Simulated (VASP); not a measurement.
A run of VASP 6.6.1:

File INCAR:

```
PREC     = Accurate       # precision mode
ENCUT    = 520            # plane-wave cutoff, eV
EDIFF    = 1E-6           # SCF threshold, eV
ISMEAR   = -1             # smearing method
SIGMA    = 0.02           # smearing width, eV
LREAL    = Auto         
LASPH    = T              # aspherical terms in the spheres
NELM     = 100            # most SCF steps
ALGO     = Normal         # electronic algorithm
ISIF     = 2              # what is computed and relaxed
LWAVE    = F              # write WAVECAR
LCHARG   = T              # write CHGCAR
GGA      = PE             # functional
IVDW     = 12             # dispersion correction
LELF     = T              # ELF
LVHAR    = T            
NBANDS   = 48             # bands
```

Contents of KPOINTS:

```
Automatic mesh
0
Gamma
  1 1 1
```

The input POSCAR:

```
MgH12Cl2O6
1.0
    6.8384790000      0.0000000000      0.0000000000
    0.0000000000      6.8384790000      0.0000000000
    0.0000000000      0.0000000000      6.8384790000
O H Mg Cl
6 12 1 2
Direct
    0.1067781300      0.0163194184      0.7435425334
    0.5203934969      0.8445006558      0.4841281226
    0.2380646340      0.6672536393      0.2297002009
    0.6016981261      0.2406236825      0.9361438413
    0.7821914785      0.9189324117      0.9583271368
    0.1492144671      0.0939243946      0.1325879629
    0.1828184308      0.1163124139      0.6500568328
   -0.0258829485      0.0588873637      0.7331308614
    0.5438928744      0.9812415890      0.4671506632
    0.6430231050      0.7785503180      0.4430809834
    0.3172635318      0.7269891448      0.3385548161
    0.1976462895      0.5324722062      0.2704695006
    0.6877114048      0.3020847180      1.0328173853
    0.6043595367      0.3346796854      0.8312813419
    0.6681895199      1.0186768140      0.9468625991
    0.7454435409      0.8022690426      0.8899786049
    0.1860062742      0.1689703222      0.2537845038
    0.1400603848      0.1797621957      0.0236163626
    1.0413572960      0.8299652598      1.0758971403
    0.8285906852      0.5258040567      0.1806395837
    0.3082410577      0.2780881538      0.4766849470
```

Potentials or basis: VASP PAW PBE potentials, release 64 (O, H, Mg, Cl).

Launch:

```bash
$ cat potpaw_PBE.64/O/POTCAR potpaw_PBE.64/H/POTCAR potpaw_PBE.64/Mg/POTCAR potpaw_PBE.64/Cl/POTCAR > POTCAR
$ mpirun -np 1 vasp_gam > vasp.out
```

Hardware: 1 thread of Intel(R) Xeon(R) Platinum 8488C (Sapphire Rapids) (shared host).

Question: Estimate the wall time of this run.

Answer: It took 36 s on 1 thread of Intel(R) Xeon(R) Platinum 8488C (Sapphire Rapids), with other jobs on the host, peak memory 0.37 GiB. Counts: scf iterations 16, k points 1.
